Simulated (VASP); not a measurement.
# TlOsO3 (Pm-3m) in VASP: single point with r2SCAN

Aim: the single point of TlOsO3 with r2SCAN.

Program: VASP 6.6.1. These are calculated values, not measurements. Logs are shortened: lines on timing, memory, paths and dates and some standing lists are left out, and cuts for length are marked.

## 1. The cell of the first run

The structure is cubic, space group Pm-3m (No. 221). Conventional cell: a = 3.995 Å, b = 3.995 Å, c = 3.995 Å, α = 90.00°, β = 90.00°, γ = 90.00°. Within 2.6 Å of Os (site symmetry m-3m) lie 6 O at 2.00 Å. O (site symmetry 4/mmm) has 2 Os at 2.00 Å within 2.6 Å. Tl (site symmetry m-3m) has 12 O at 2.82 Å and 8 Os at 3.46 Å within 3.7 Å.

## 2. Single point, r2SCAN, collinear spin

POSCAR reads:

```
TlOsO3
1.0
    3.9948375300      0.0000000000      0.0000000000
    0.0000000000      3.9948375300      0.0000000000
    0.0000000000      0.0000000000      3.9948375300
Os O Tl
1 3 1
Direct
    0.0000000000      0.0000000000      0.0000000000
    0.5000000000      0.0000000000      0.0000000000
    0.0000000000      0.5000000000      0.0000000000
    0.0000000000      0.0000000000      0.5000000000
    0.5000000000      0.5000000000      0.5000000000
```

INCAR.step1 reads:

```
SYSTEM = TlOsO3
PREC     = Accurate       ! precision mode
ENCUT    = 770            ! plane-wave cutoff, eV
ISMEAR   = -1             ! smearing method
SIGMA    = 0.0201         ! smearing width, eV
LREAL    = .FALSE.        ! projectors in reciprocal space
LASPH    = .TRUE.         ! aspherical terms in the spheres
NELM     = 200            ! most SCF steps
ISPIN    = 2              ! spin polarisation
MAGMOM   = 3 0 0 0 0      ! initial moments
LMAXMIX  = 4              ! l up to which the mixer works
NBANDS   = 36             ! bands
GGA      = PE             ! functional
ALGO     = Normal         ! electronic algorithm
EDIFF    = 1E-5           ! SCF threshold, eV
LWAVE    = .TRUE.         ! write WAVECAR
LCHARG   = .FALSE.        ! write CHGCAR
GGA_COMPAT= .FALSE.
```

INCAR.step2 reads:

```
SYSTEM = TlOsO3
PREC     = Accurate       ! precision mode
ENCUT    = 770            ! plane-wave cutoff, eV
EDIFF    = 1E-6           ! SCF threshold, eV
ISMEAR   = -1             ! smearing method
SIGMA    = 0.0201         ! smearing width, eV
LREAL    = .FALSE.        ! projectors in reciprocal space
LASPH    = .TRUE.         ! aspherical terms in the spheres
NELM     = 200            ! most SCF steps
ALGO     = Normal         ! electronic algorithm
ISIF     = 2              ! what is computed and relaxed
LWAVE    = .FALSE.        ! write WAVECAR
LCHARG   = .TRUE.         ! write CHGCAR
ISPIN    = 2              ! spin polarisation
MAGMOM   = 3 0 0 0 0      ! initial moments
LORBIT   = 11             ! projections on sites
LMAXMIX  = 4              ! l up to which the mixer works
METAGGA  = R2SCAN         ! meta-GGA
LMIXTAU  = .TRUE.       
LELF     = .TRUE.         ! ELF
LVHAR    = .TRUE.       
NBANDS   = 36             ! bands
ISTART   = 1            
GGA_COMPAT= .FALSE.
```

KPOINTS reads:

```
Automatic mesh
0
G
  5 5 5
  0 0 0
```

Potentials or basis: VASP PAW PBE potentials, release 64 (Os_sv_GW, O, Tl_d).

The run is started by

```sh
cat potpaw_PBE.64/Os_sv_GW/POTCAR potpaw_PBE.64/O/POTCAR potpaw_PBE.64/Tl_d/POTCAR > POTCAR
cp INCAR.step1 INCAR
mpirun -np 1 vasp_std > vasp.out
cp INCAR.step2 INCAR
mpirun -np 1 vasp_std > vasp.out
```

OUTCAR:

```text
SYSTEM = TlOsO3
   PREC = Accurate
   ENCUT = 770
   EDIFF = 1E-6
   ISMEAR = -1
   LREAL = .FALSE.
   LASPH = .TRUE.
   NELM = 200
   ISIF = 2
   ISPIN = 2
   LORBIT = 11
   METAGGA = R2SCAN
   ISTART = 1

 ion  position               nearest neighbor table
   1  0.000  0.000  0.000-   2 2.00   3 2.00   4 2.00   4 2.00   3 2.00   2 2.00   5 3.46   5 3.46
                             5 3.46   5 3.46   5 3.46   5 3.46   5 3.46   5 3.46
   2  0.500  0.000  0.000-   1 2.00   1 2.00   5 2.82   5 2.82   5 2.82   5 2.82
   3  0.000  0.500  0.000-   1 2.00   1 2.00   5 2.82   5 2.82   5 2.82   5 2.82
   4  0.000  0.000  0.500-   1 2.00   1 2.00   5 2.82   5 2.82   5 2.82   5 2.82
   5  0.500  0.500  0.500-   2 2.82   3 2.82   4 2.82   2 2.82   3 2.82   2 2.82   4 2.82   2 2.82
                             3 2.82   4 2.82   3 2.82   4 2.82   1 3.46   1 3.46   1 3.46   1 3.46

  LATTYP: Found a simple cubic cell.
 ALAT       =     3.9948375300

  Lattice vectors:

 A1 = (   3.9948375300,   0.0000000000,   0.0000000000)
 A2 = (   0.0000000000,   3.9948375300,   0.0000000000)
 A3 = (   0.0000000000,   0.0000000000,   3.9948375300)

Analysis of symmetry for initial positions (statically):
=====================================================================
 Subroutine PRICEL returns:
 Original cell was already a primitive cell.

 Routine SETGRP: Setting up the symmetry group for a
 simple cubic supercell.

 Subroutine GETGRP returns: Found 48 space group operations
 (whereof 48 operations were pure point group operations)
 out of a pool of 48 trial point group operations.

The static configuration has the point symmetry O_h .

Analysis of symmetry for dynamics (positions and initial velocities):
=====================================================================
 Subroutine PRICEL returns:
 Original cell was already a primitive cell.

 Routine SETGRP: Setting up the symmetry group for a
 simple cubic supercell.

 Subroutine GETGRP returns: Found 48 space group operations
 (whereof 48 operations were pure point group operations)
 out of a pool of 48 trial point group operations.

The dynamic configuration has the point symmetry O_h .

Analysis of structural, dynamic, and magnetic symmetry:
=====================================================================
 Subroutine PRICEL returns:
 Original cell was already a primitive cell.

 Routine SETGRP: Setting up the symmetry group for a
 simple cubic supercell.

 Subroutine GETGRP returns: Found 48 space group operations
 (whereof 48 operations were pure point group operations)
 out of a pool of 48 trial point group operations.

The overall configuration has the point symmetry O_h .

 Subroutine INISYM returns: Found 48 space group operations
 (whereof 48 operations are pure point group operations),
 and found     1 'primitive' translations

----------------------------------------------------------------------------------------

                                     Primitive cell

  volume of cell :      63.7525

  direct lattice vectors                    reciprocal lattice vectors
     3.994837530  0.000000000  0.000000000     0.250323071  0.000000000  0.000000000
     0.000000000  3.994837530  0.000000000     0.000000000  0.250323071  0.000000000
     0.000000000  0.000000000  3.994837530     0.000000000  0.000000000  0.250323071

  length of vectors
     3.994837530  3.994837530  3.994837530     0.250323071  0.250323071  0.250323071

  position of ions in fractional coordinates (direct lattice)
     0.000000000  0.000000000  0.000000000
     0.500000000  0.000000000  0.000000000
     0.000000000  0.500000000  0.000000000
     0.000000000  0.000000000  0.500000000
     0.500000000  0.500000000  0.500000000

  ion indices of the primitive-cell ions
   primitive index   ion index
                 1           1
                 2           2
                 3           3
                 4           4
                 5           5

[... 29 lines left out ...]
  0.200000  0.000000  0.000000      6.000000
  0.400000  0.000000  0.000000      6.000000
  0.200000  0.200000  0.000000     12.000000
  0.400000  0.200000  0.000000     24.000000
  0.400000  0.400000  0.000000     12.000000
  0.200000  0.200000  0.200000      8.000000
  0.400000  0.200000  0.200000     24.000000
  0.400000  0.400000  0.200000     24.000000
  0.400000  0.400000  0.400000      8.000000
   k-points           NKPTS =     10   k-points in BZ     NKDIM =     10   number of bands    NBANDS=     36
   number of dos      NEDOS =    301   number of ions     NIONS =      5
   total plane-waves  NPLWV =  46656
   dimension x,y,z NGX =    36 NGY =   36 NGZ =   36
   dimension x,y,z NGXF=    72 NGYF=   72 NGZF=   72
   ions per type =               1   3   1
   NGX,Y,Z   is equivalent  to a cutoff of  14.98, 14.98, 14.98 a.u.
   NGXF,Y,Z  is equivalent  to a cutoff of  29.96, 29.96, 29.96 a.u.
 SYSTEM =  TlOsO3
   PREC   = accura    normal or accurate (medium, high low for compatibility)
   ISTART =      1    job   : 0-new  1-cont  2-samecut
   ICHARG =      0    charge: 1-file 2-atom 10-const
   ISPIN  =      2    spin polarized calculation?
   LNONCOLLINEAR =      F non collinear calculations
   LSORBIT =      F    spin-orbit coupling
   LASPH  =      T    aspherical Exc in radial PAW
   ENCUT  =  770.0 eV  56.59 Ry    7.52 a.u.   9.04  9.04  9.04*2*pi/ulx,y,z
   NELM   =    200;   NELMIN=  2; NELMDL=  0     # of ELM steps
   EDIFF  = 0.1E-05   stopping-criterion for ELM
   LREAL  =      F    real-space projection
   EDIFFG = 0.1E-04   stopping-criterion for IOM
   NSW    =      0    number of steps for IOM
   IBRION =     -1    ionic relax: 0-MD 1-quasi-New 2-CG
   NFREE  =      0    steps in history (QN), initial steepest desc. (CG)
   ISIF   =      2    stress and relaxation
   ISYM   =      2    0-nonsym 1-usesym 2-fastsym
   POTIM  = 0.5000    time-step for ionic-motion
   TEBEG  =    0.0;   TEEND  =   0.0 temperature during run
   PSTRESS=    0.0 pullay stress
   NELECT =      47.0000    total number of electrons
   NUPDOWN=      -1.0000    fix difference up-down
   EMIN   =  10.00;   EMAX   =-10.00  energy-range for DOS
   EFERMI =   0.00;   METHOD = LEGACY
   ISMEAR =    -1;   SIGMA  =   0.02  broadening in eV -4-tet -1-fermi 0-gaus
   EFERMI_NEDOS =   21; number of points for ismear=-14 and -15
   IALGO  =     38    algorithm
   IMIX   =      4    mixing-type and parameters
     AMIX     =   0.40;   BMIX     =  1.00
     AMIX_MAG =   1.60;   BMIX_MAG =  1.00
  volume/ion in A,a.u.               =      12.75        86.04
  Fermi-wavevector in a.u.,A,eV,Ry     =   1.478910  2.794734 29.758308  2.187174
  Thomas-Fermi vector in A             =   2.593133
   LORBIT       =     11    0 simple, 1 ext, 2 COOP (PROOUT), +10 PAW based schemes
   METAGGA = R2SCAN    functional components
   LHFCALC =     F    Hartree Fock is set to
   AEXX    =    0.0000 exact exchange contribution
   IVDW    =     0    specifies the selected vdW correction
   LEPSILON=     F    determine dielectric tensor
   LRPA    =     F    only Hartree local field effects (RPA)
 spin polarized calculation
  energy-cutoff  :      770.00
  volume of cell :       63.75
 maximum number of plane-waves:      3112
   NGX = 19   NGY = 19   NGZ = 19

 number of electron      47.0000004 magnetization       1.1566855

 Free energy of the ion-electron system (eV)
  ---------------------------------------------------
  ext. energy  EPLUGINS =         0.00000000
  ---------------------------------------------------
  free energy    TOTEN  =      -129.68221394 eV

  energy without entropy =     -129.67911361  energy(sigma->0) =     -129.68066377

 E-fermi :   6.6735     XC(G=0): -12.4859

 val. band max:        6.6533697389   @ k =   0.4000   0.2000   0.2000
 cond. band min:       6.7521110192   @ k =   0.2000   0.2000   0.0000
 fundamental gap:      0.0987412803
 Fermi energy:         6.6735011762

 spin component 1

 k-point     1 :       0.0000    0.0000    0.0000
  band No.  band energies     occupation
      1     -83.4966      1.00000
      2     -42.2163      1.00000
      3     -42.2163      1.00000
      4     -42.2161      1.00000
      5     -14.3580      1.00000
      6     -13.3630      1.00000
[... 369 lines left out ...]
     34      19.6887      0.00000
     35      23.7252      0.00000
 Fermi energy:         6.6735011762

 spin component 2

 k-point     1 :       0.0000    0.0000    0.0000
  band No.  band energies     occupation
      1     -83.0038      1.00000
      2     -41.5858      1.00000
      3     -41.5857      1.00000
      4     -41.5857      1.00000
      5     -14.1376      1.00000
      6     -13.1236      1.00000
[... 369 lines left out ...]
     34      19.9947      0.00000
     35      23.7880      0.00000
 [bands above 35 left out]

------------------------ aborting loop because EDIFF is reached ----------------------------------------

  FORCE on cell =-STRESS in cart. coord.  units (eV):
  Direction    XX          YY          ZZ          XY          YZ          ZX
  --------------------------------------------------------------------------------------
  -------------------------------------------------------------------------------------
  Total       -2.7078675     -2.7078675     -2.7078675      0.0000000     -0.0000000      0.0000000
  in kB      -68.0519583    -68.0519583    -68.0519583      0.0000000     -0.0000000      0.0000000
  external PRESSURE =     -68.0519583 kB  Pullay stress =       0.0000000 kB

 VOLUME and BASIS-vectors are now :
 -----------------------------------------------------------------------------
  energy-cutoff  :      770.00
  volume of cell :       63.75
      direct lattice vectors                 reciprocal lattice vectors
     3.994837530  0.000000000  0.000000000     0.250323071  0.000000000  0.000000000
     0.000000000  3.994837530  0.000000000     0.000000000  0.250323071  0.000000000
     0.000000000  0.000000000  3.994837530     0.000000000  0.000000000  0.250323071

 POSITION                                       TOTAL-FORCE (eV/Angst)
 -----------------------------------------------------------------------------------
      0.00000      0.00000      0.00000         0.000000      0.000000      0.000000
      1.99742      0.00000      0.00000         0.000000      0.000000      0.000000
      0.00000      1.99742      0.00000         0.000000      0.000000      0.000000
      0.00000      0.00000      1.99742         0.000000      0.000000      0.000000
      1.99742      1.99742      1.99742         0.000000      0.000000      0.000000
 -----------------------------------------------------------------------------------
    total drift:                                0.000000      0.000000     -0.000000

  FREE ENERGIE OF THE ION-ELECTRON SYSTEM (eV)
  ---------------------------------------------------
  free  energy   TOTEN  =      -129.6822139411 eV

  energy  without entropy=     -129.6791136080  energy(sigma->0) =     -129.68066377

 total charge

# of ion       s       p       d       f       tot
--------------------------------------------------
    1        2.998   6.104   4.917   0.498  14.517
    2        1.564   3.443   0.000   0.000   5.006
    3        1.564   3.443   0.000   0.000   5.006
    4        1.564   3.443   0.000   0.000   5.006
    5        1.292   0.158   9.696   0.000  11.147
--------------------------------------------------
tot          8.982  16.590  14.613   0.498  40.683

 magnetization (x)

# of ion       s       p       d       f       tot
--------------------------------------------------
    1        0.070   0.002   0.754   0.009   0.835
    2        0.003   0.111   0.000   0.000   0.114
    3        0.003   0.111   0.000   0.000   0.114
    4        0.003   0.111   0.000   0.000   0.114
    5       -0.020  -0.000  -0.000   0.000  -0.020
--------------------------------------------------
tot          0.059   0.336   0.754   0.009   1.158
```

Wall time 2.3 min (1 thread of Intel Xeon Platinum 8488C (Sapphire Rapids), shared host); peak memory 0.3 GiB.

Results:

```
Free energy                                           : -129.6822 eV
Pressure                                              : -6.8 GPa
Net moment                                            : 1.16 μB per cell
Site moments                                          : Os +0.83; O +0.11; Tl -0.02 μB
Valence electrons inside the program's atomic spheres : Os 14.52; O 5.01; Tl 11.15
```

Caveat: the cell stands under tension; the PAW data sets were made with another functional, which shifts forces and pressure a little; spin-orbit coupling is left out, which moves the levels of the heavy elements.
